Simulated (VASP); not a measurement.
A periodic (001) film of ZnS (zinc blende) under uniaxial in-plane strain, normal axis and ions relaxed with LDA. Gaps from LDA in VASP (PAW), over mesh and path in the film cell's folded zone.

```
strain (%)  gap (eV)
----------  --------
-1             2.119
+1             2.101
```

**Question.** Take the line through the two rows and predict the gap at -2 %.

**Answer.** The slope is -0.009 eV per cent, which gives 2.110 + (-0.009)(-2) = 2.13 eV. The run gave 2.09 eV, -0.04 eV from the line.

Runs of the series that failed, ran out of time, didn't relax or are held back are left out.

The compound is ZnS in the zinc blende structure.
